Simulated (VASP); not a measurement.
Calculation: LDA (Ceperley-Alder, Perdew-Zunger), VASP's LDA PAW potentials (set 64) (plane waves; VASP 6.6.1).

VASP input:

**KPOINTS**
```
Automatic mesh
0
Gamma
7 7 7
```

**POSCAR**
```
Fe3Si
1
    0.0000000000     2.8136950000     2.8136950000
    2.8136950000     0.0000000000     2.8136950000
    2.8136950000     2.8136950000     0.0000000000
Fe Si
3 1
Direct
  0.7500000000   0.7500000000   0.7500000000
  0.2500000000   0.2500000000   0.2500000000
  0.5000000000   0.5000000000   0.5000000000
  0.0000000000   0.0000000000   0.0000000000
```

INCAR:
```
ALGO = Normal
EDIFF = 1E-6
ENCUT = 300
ISIF = 2
ISMEAR = -1
ISPIN = 2
LASPH = T
LCHARG = F
LMAXMIX = 4
LORBIT = 11
LREAL = F
LWAVE = F
NELM = 100
PREC = Accurate
SIGMA = 0.05
SYSTEM = Fe3Si
```

POTCAR, in this order: Fe Si (LDA.64 set). Program: vasp_std. The INCAR's line for the spin-polarised start is left out here.

The resulting files:

### OUTCAR
```
 ion  position               nearest neighbor table
   1  0.750  0.750  0.750-   3 2.44   3 2.44   3 2.44   3 2.44   4 2.44   4 2.44   4 2.44   4 2.44
                             2 2.81   2 2.81   2 2.81   2 2.81   2 2.81   2 2.81
   2  0.250  0.250  0.250-   4 2.44   4 2.44   4 2.44   3 2.44   4 2.44   3 2.44   3 2.44   3 2.44
                             1 2.81   1 2.81   1 2.81   1 2.81   1 2.81   1 2.81
   3  0.500  0.500  0.500-   2 2.44   2 2.44   2 2.44   1 2.44   2 2.44   1 2.44   1 2.44   1 2.44
                             4 2.81   4 2.81   4 2.81   4 2.81   4 2.81   4 2.81
   4  0.000  0.000  0.000-   1 2.44   1 2.44   1 2.44   1 2.44   2 2.44   2 2.44   2 2.44   2 2.44
                             3 2.81   3 2.81   3 2.81   3 2.81   3 2.81   3 2.81
  LATTYP: Found a face centered cubic cell.
 ALAT       =     5.6273900000
 Subroutine PRICEL returns:
 Original cell was already a primitive cell.
 Subroutine GETGRP returns: Found 48 space group operations
The static configuration has the point symmetry O_h .
The dynamic configuration has the point symmetry O_h .
The overall configuration has the point symmetry O_h .
 Subroutine INISYM returns: Found 48 space group operations
 Subroutine IBZKPT returns following result:
 Found     20 irreducible k-points:

 Following reciprocal coordinates:
            Coordinates               Weight
  0.000000  0.000000  0.000000      1.000000
  0.142857  0.000000  0.000000      8.000000
  0.285714  0.000000  0.000000      8.000000
  0.428571  0.000000  0.000000      8.000000
  0.142857  0.142857  0.000000      6.000000
  0.285714  0.142857  0.000000     24.000000
  0.428571  0.142857  0.000000     24.000000
 -0.428571  0.142857  0.000000     24.000000
 -0.285714  0.142857  0.000000     24.000000
 -0.142857  0.142857  0.000000     12.000000
  0.285714  0.285714  0.000000      6.000000
  0.428571  0.285714  0.000000     24.000000
 -0.428571  0.285714  0.000000     24.000000
 -0.285714  0.285714  0.000000     12.000000
  0.428571  0.428571  0.000000      6.000000
 -0.428571  0.428571  0.000000     12.000000
  0.428571  0.285714  0.142857     24.000000
...
```

OSZICAR:
```
       N       E                     dE             d eps       ncg     rms          rms(c)
DAV:   1     0.133632858859E+03    0.13363E+03   -0.86223E+03  1920   0.957E+02
DAV:   2    -0.311891769299E+02   -0.16482E+03   -0.15338E+03  1920   0.250E+02
DAV:   3    -0.372402320365E+02   -0.60511E+01   -0.58266E+01  2424   0.640E+01
DAV:   4    -0.373467582678E+02   -0.10653E+00   -0.10644E+00  2192   0.760E+00
DAV:   5    -0.373496310120E+02   -0.28727E-02   -0.28720E-02  2448   0.113E+00    0.248E+01
DAV:   6    -0.364486022284E+02    0.90103E+00   -0.27367E+01  2256   0.819E+01    0.123E+01
DAV:   7    -0.353009124268E+02    0.11477E+01   -0.52313E+00  2248   0.384E+01    0.703E+00
DAV:   8    -0.355473232842E+02   -0.24641E+00   -0.14066E+00  2608   0.238E+01    0.891E+00
DAV:   9    -0.351990942926E+02    0.34823E+00   -0.56398E-01  2480   0.168E+01    0.220E+00
DAV:  10    -0.351769189244E+02    0.22175E-01   -0.75413E-02  2512   0.348E+00    0.880E-01
DAV:  11    -0.351732402965E+02    0.36786E-02   -0.42284E-03  2720   0.933E-01    0.459E-01
DAV:  12    -0.351730293367E+02    0.21096E-03   -0.89053E-04  2208   0.453E-01    0.177E-01
DAV:  13    -0.351730407812E+02   -0.11445E-04   -0.18928E-04  3024   0.210E-01    0.724E-02
DAV:  14    -0.351730380646E+02    0.27167E-05   -0.29536E-05  2624   0.739E-02    0.314E-02
DAV:  15    -0.351730367418E+02    0.13228E-05   -0.78008E-06  2448   0.402E-02    0.128E-02
DAV:  16    -0.351730366086E+02    0.13320E-06   -0.18972E-06  1472   0.165E-02
   1 F= -.35173037E+02 E0= -.35158179E+02  d E =-.297143E-01  mag=     4.7937
```

OUTCAR:
```
------------------------ aborting loop because EDIFF is reached ----------------------------------------
  FORCE on cell =-STRESS in cart. coord.  units (eV):
  Direction    XX          YY          ZZ          XY          YZ          ZX
  --------------------------------------------------------------------------------------
  Total       -5.1990455     -5.1990455     -5.1990455      0.0000000      0.0000000     -0.0000000
  in kB     -186.9705255   -186.9705255   -186.9705255      0.0000000      0.0000000     -0.0000000
  external PRESSURE =    -186.9705255 kB  Pullay stress =       0.0000000 kB
  volume of cell :       44.55
      direct lattice vectors                 reciprocal lattice vectors
     0.000000000  2.813695000  2.813695000    -0.177702274  0.177702274  0.177702274
     2.813695000  0.000000000  2.813695000     0.177702274 -0.177702274  0.177702274
     2.813695000  2.813695000  0.000000000     0.177702274  0.177702274 -0.177702274
 POSITION                                       TOTAL-FORCE (eV/Angst)
 -----------------------------------------------------------------------------------
      4.22054      4.22054      4.22054        -0.000000      0.000000      0.000000
      1.40685      1.40685      1.40685         0.000000     -0.000000     -0.000000
      2.81370      2.81370      2.81370         0.000000     -0.000000      0.000000
      0.00000      0.00000      0.00000         0.000000     -0.000000      0.000000
 -----------------------------------------------------------------------------------
    total drift:                               -0.000000      0.000000      0.000000
  FREE ENERGIE OF THE ION-ELECTRON SYSTEM (eV)
  ---------------------------------------------------
  free  energy   TOTEN  =       -35.1730366086 eV

  energy  without entropy=      -35.1433223448  energy(sigma->0) =      -35.15817948

 total charge

# of ion       s       p       d       tot
------------------------------------------
    1        0.437   0.564   6.462   7.463
    2        0.437   0.564   6.462   7.463
    3        0.481   0.558   6.259   7.298
    4        0.718   0.889   0.000   1.607
--------------------------------------------------
tot          2.073   2.575  19.183  23.831

 magnetization (x)

# of ion       s       p       d       tot
------------------------------------------
    1       -0.009  -0.019   1.216   1.187
    2       -0.009  -0.019   1.216   1.187
    3       -0.003  -0.014   2.448   2.431
    4        0.003  -0.033   0.000  -0.030
--------------------------------------------------
tot         -0.018  -0.086   4.879   4.775
```
(Selected blocks of OUTCAR.)

File OUTCAR:
```
 val. band max:        7.8658574479   @ k =   0.4286   0.4286   0.0000

 cond. band min:       7.8825645047   @ k =  -0.2857   0.4286   0.1429


 Fermi energy:         7.8743204464

 spin component 1

 k-point     1 :       0.0000    0.0000    0.0000
  band No.  band energies     occupation
      1      -3.5630      1.00000
      2       3.4737      1.00000
      3       3.4737      1.00000
      4       3.6467      1.00000
      5       3.6467      1.00000
      6       3.6467      1.00000
      7       4.7165      1.00000
      8       4.7165      1.00000
      9       4.7165      1.00000
     10       6.8366      1.00000
     11       6.8366      1.00000
     12       7.2957      0.99999
     13       7.2957      0.99999
     14       7.2957      0.99999
     15       7.7376      0.93908
     16       7.7376      0.93908
     17      11.4518      0.00000
     18      12.0918      0.00000
     19      12.0918      0.00000
     20      12.0918      0.00000
     21      13.3541      0.00000
     22      13.3541      0.00000
     23      13.3541      0.00000
     24      16.8902      0.00000

 k-point     2 :       0.1429    0.0000    0.0000
  band No.  band energies     occupation
      1      -3.2839      1.00000
      2       3.2602      1.00000
      3       3.2602      1.00000
      4       3.3477      1.00000
      5       4.0606      1.00000
      6       4.0606      1.00000
      7       4.6350      1.00000
      8       4.7044      1.00000
      9       4.7044      1.00000
     10       6.7987      1.00000
     11       6.7987      1.00000
     12       7.0068      1.00000
     13       7.1098      1.00000
     14       7.1098      1.00000
     15       7.7205      0.95589
     16       7.7205      0.95589
     17      10.6489      0.00000
     18      11.8700      0.00000
     19      11.8700      0.00000
     20      11.9476      0.00000
     21      13.5120      0.00000
     22      13.5120      0.00000
...
```

At this cut-off the stress carries a Pulay error, which pulls relaxed volumes low. The run has a spin-polarised start.

The structure comes from a computed database's Fe3Si entry; how it stands against other phases isn't given here. The cell was not relaxed at this level. The run is one of a series of settings (GGA removed, POTCAR Fe Si (LDA.64 set) against the base run), some of them coarse on purpose.
